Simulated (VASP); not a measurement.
These are PBEsol GGA, VASP's PBE PAW potentials (set 64) (plane waves; VASP) values and carry that method's errors.

The input files of a VASP run:

### INCAR
```
! general
SYSTEM =VN
PREC   =Accurate
ENCUT  =520
LREAL  =.False.
LASPH  =.True.

! electronic loop
EDIFF  =1E-7
NELM   =100
ALGO   =Normal
LMAXMIX=4

! smearing
ISMEAR =-5

! functional
GGA    =PS

! ions
ISIF   =2

! output
LWAVE  =.False.
LCHARG =.True.
LORBIT =11
NEDOS  =601
```

KPOINTS:
```
Automatic mesh
0
Gamma
17 17 17
0 0 0
```

### POSCAR
```
VN
1
    0.0000000000     2.0376655762     2.0376655762
    2.0376655762     0.0000000000     2.0376655762
    2.0376655762     2.0376655762     0.0000000000
V N
1 1
Direct
  0.5000000000   0.5000000000   0.5000000000
  0.0000000000   0.0000000000   0.0000000000
```

POTCAR, in this order: V_sv N (PBE.64 set). Program: vasp_std.

Problem. What will the output report for the number of irreducible k-points (NKPTS), number of bands (NBANDS), largest plane-wave count, number of space-group operations, FFT grid (NGX, NGY, NGZ)?

Solution. 
```yaml
number of irreducible k-points (NKPTS): 165
number of bands (NBANDS): 13
largest_plane_wave_count: 469
number_of_space_group_operations: 48
FFT grid (NGX, NGY, NGZ): 24 × 24 × 24
```

The structure comes from a measured VN entry (Fm-3m) of the Crystallography Open Database, whose conditions weren't checked. It was relaxed first. The run is not spin-polarised, so no magnetic state was tried. VASP warned that the highest band is occupied, so more bands are needed.
